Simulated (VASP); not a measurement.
Band gaps of AlSb (zinc blende) from VASP (PAW), without and with spin-orbit coupling. Semilocal levels are at their own relaxed cell, hybrids and mBJ at PBE's; 0.00 means no gap at that level.  Unless said otherwise, spin-orbit coupling is left out, though it shifts the bands of the heavy elements here.

The cell of the PBE run:

```cif
data_Al4Sb4
_chemical_formula_sum 'Al4 Sb4'
_space_group_name_H-M_alt 'F-43m'
_space_group_IT_number 216
_space_group_name_Hall 'F -4 2 3'
_cell_length_a 6.23167
_cell_length_b 6.23167
_cell_length_c 6.23167
_cell_angle_alpha 90.000
_cell_angle_beta 90.000
_cell_angle_gamma 90.000
loop_
_atom_site_label
_atom_site_type_symbol
_atom_site_symmetry_multiplicity
_atom_site_Wyckoff_symbol
_atom_site_fract_x
_atom_site_fract_y
_atom_site_fract_z
_atom_site_occupancy
Al1 Al 4 a 0.00000 0.00000 0.00000 1
Sb1 Sb 4 d 0.75000 0.75000 0.75000 1
```
(The calculation used a cell of 2 atoms; values per cell refer to that cell.)

```csv
level,gap without SOC (eV),gap with SOC (eV),shift (eV)
PBE,1.22,(withheld),(withheld)
HSE06,1.89,(withheld),(withheld)
```

Q: Some entries are withheld; supply them.

A: 
- PBE, gap with SOC (eV): 1.02
- PBE, shift (eV): -0.20
- HSE06, gap with SOC (eV): 1.67
- HSE06, shift (eV): -0.22

Only levels that ran to the end are used. Left out are those held back, those with too coarse a band path, GW runs whose mesh misses a band edge, hybrids' fits of cells that aren't cubic and levels without matching references; a question may draw on a part of the rest.

The compound is AlSb in the zinc blende structure.
